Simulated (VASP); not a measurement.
Computed with PBE GGA, VASP's PBE PAW potentials (set 64) (plane waves; VASP).

Input for VASP

### KPOINTS
```
Automatic mesh
0
Gamma
9 9 9
0 0 0
```

File POSCAR:
```
HgTe
1
    0.0000000000     3.2884630000     3.2884630000
    3.2884630000     0.0000000000     3.2884630000
    3.2884630000     3.2884630000     0.0000000000
Hg Te
1 1
Direct
  0.0000000000   0.0000000000   0.0000000000
  0.2500000000   0.2500000000   0.2500000000
```

**INCAR**
```
! general
SYSTEM =HgTe
PREC   =Accurate
ENCUT  =300   ! plane-wave cut-off (eV)
LREAL  =.FALSE.
LASPH  =.TRUE.   ! aspherical one-centre terms

! electronic loop
EDIFF  =1E-6   ! SCF stop (eV)
NELM   =100
ALGO   =Normal   ! blocked Davidson
LMAXMIX=6   ! l cut-off of mixed one-centre charges

! smearing
ISMEAR =-1
SIGMA  =0.05   ! width (eV)

! functional
GGA    =PE   ! PBE

! ions
ISIF   =2   ! forces and stress, cell fixed

! output
LWAVE  =.FALSE.
LCHARG =.FALSE.
```

POTCAR, in this order: Hg Te (PBE.64 set). Program: vasp_std.

The resulting files:

**OSZICAR**
```
       N       E                     dE             d eps       ncg     rms          rms(c)
DAV:   1     0.760601620346E+02    0.76060E+02   -0.59680E+03   934   0.752E+02
DAV:   2    -0.958754542435E+00   -0.77019E+02   -0.73532E+02  1020   0.217E+02
DAV:   3    -0.381565680814E+01   -0.28569E+01   -0.28486E+01  1105   0.438E+01
DAV:   4    -0.384528514884E+01   -0.29628E-01   -0.29622E-01  1272   0.386E+00
DAV:   5    -0.384537290498E+01   -0.87756E-04   -0.87756E-04  1090   0.174E-01    0.723E+00
DAV:   6    -0.364777672618E+01    0.19760E+00   -0.47475E-01  1035   0.975E+00    0.580E+00
DAV:   7    -0.364042714427E+01    0.73496E-02   -0.10256E-01  1025   0.244E+00    0.217E+00
DAV:   8    -0.363958530435E+01    0.84184E-03   -0.10532E-02   925   0.135E+00    0.553E-01
DAV:   9    -0.363958867403E+01   -0.33697E-05   -0.81735E-04  1090   0.348E-01    0.127E-01
DAV:  10    -0.363961584634E+01   -0.27172E-04   -0.91125E-05   990   0.911E-02    0.499E-02
DAV:  11    -0.363963050687E+01   -0.14661E-04   -0.36871E-05   960   0.524E-02    0.338E-02
DAV:  12    -0.363962880505E+01    0.17018E-05   -0.45650E-06  1070   0.197E-02    0.184E-02
DAV:  13    -0.363962870585E+01    0.99206E-07   -0.44638E-07   590   0.406E-03
   1 F= -.36396287E+01 E0= -.36393800E+01  d E =-.497333E-03
```

OUTCAR:
```
------------------------ aborting loop because EDIFF is reached ----------------------------------------
  FORCE on cell =-STRESS in cart. coord.  units (eV):
  Direction    XX          YY          ZZ          XY          YZ          ZX
  --------------------------------------------------------------------------------------
  Total        0.4675604      0.4675604      0.4675604     -0.0000000      0.0000000      0.0000000
  in kB       10.5326940     10.5326940     10.5326940     -0.0000000      0.0000000      0.0000000
  external PRESSURE =      10.5326940 kB  Pullay stress =       0.0000000 kB
  volume of cell :       71.12
      direct lattice vectors                 reciprocal lattice vectors
     0.000000000  3.288463000  3.288463000    -0.152046716  0.152046716  0.152046716
     3.288463000  0.000000000  3.288463000     0.152046716 -0.152046716  0.152046716
     3.288463000  3.288463000  0.000000000     0.152046716  0.152046716 -0.152046716
 POSITION                                       TOTAL-FORCE (eV/Angst)
 -----------------------------------------------------------------------------------
      0.00000      0.00000      0.00000        -0.000000     -0.000000     -0.000000
      1.64423      1.64423      1.64423         0.000000      0.000000      0.000000
 -----------------------------------------------------------------------------------
    total drift:                               -0.000000     -0.000000     -0.000000
  FREE ENERGIE OF THE ION-ELECTRON SYSTEM (eV)
  ---------------------------------------------------
  free  energy   TOTEN  =        -3.6396287058 eV

  energy  without entropy=       -3.6391313729  energy(sigma->0) =       -3.63938004
```
(Selected blocks of OUTCAR.)

The structure is a typed HgTe crystal. The cell was not relaxed at this level.
